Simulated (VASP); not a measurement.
```xyz
1
Lattice="0.0000 1.7739 1.7739 1.7563 0.0000 1.7739 1.7563 1.7739 0.0000" Properties=species:S:1:pos:R:3 pbc="T T T"
Ni     0.0000     0.0000     0.0000
```
Starting moments (μB, in the order of the record's atoms Ni): 0.6.

Computed with PBE GGA, VASP's PBE PAW potentials (set 64) (plane waves; VASP). Run with 480 eV cut-off, 16×16×16 Γ-centred mesh, first-order Methfessel-Paxton smearing of 0.10 eV, potentials Ni.

**Question.** Estimate the cell moment, energy per atom (σ→0), pressure, band gap (on the k-mesh) with the smallest direct gap where there is one.

**Answer.** 
```yaml
band gap (on the k-mesh): none (metal, semimetal or under 0.01 eV)
cell_moment: 0.60 μB
energy per atom (σ→0): -5.469 eV/atom
pressure: -32.4 kbar
```

**Question.** Give the moment on each site (PAW-sphere projection).

**Answer.** 
```csv
site,moment (μB)
Ni1,0.61
```

The compound is Ni in the fcc structure. This cell was strained or had an atom moved on purpose.
